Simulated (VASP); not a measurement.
A 79-atom supercell of Al2O3 (corundum) holds O vacancy in charge state +1. It is relaxed twice, with the total moment held at 1 and at 3 μB. The numbers are results of PBE GGA, VASP's PBE PAW potentials (set 64) (plane waves; VASP), not measurements. Numerical set-up: PREC = Normal, LREAL = Auto, ISYM = 0, NELECT = 377.0, EDIFF = 1E-5, 400 eV cut-off, 1×1×1 Γ-centred mesh, Gaussian smearing of 0.050 eV, potentials Al O.

The cell is charged, with a uniform compensating background. The supercell is sampled at Γ alone, which is coarse: total energies, pressure and levels can be off, energies of defects by several tenths of an eV.

Problem. Which spin state lies lower, and by how much?

Solution. The state with 1 μB lies lower, by 6.14 eV.

The cell is a supercell with a defect, built from Al2O3 (corundum).
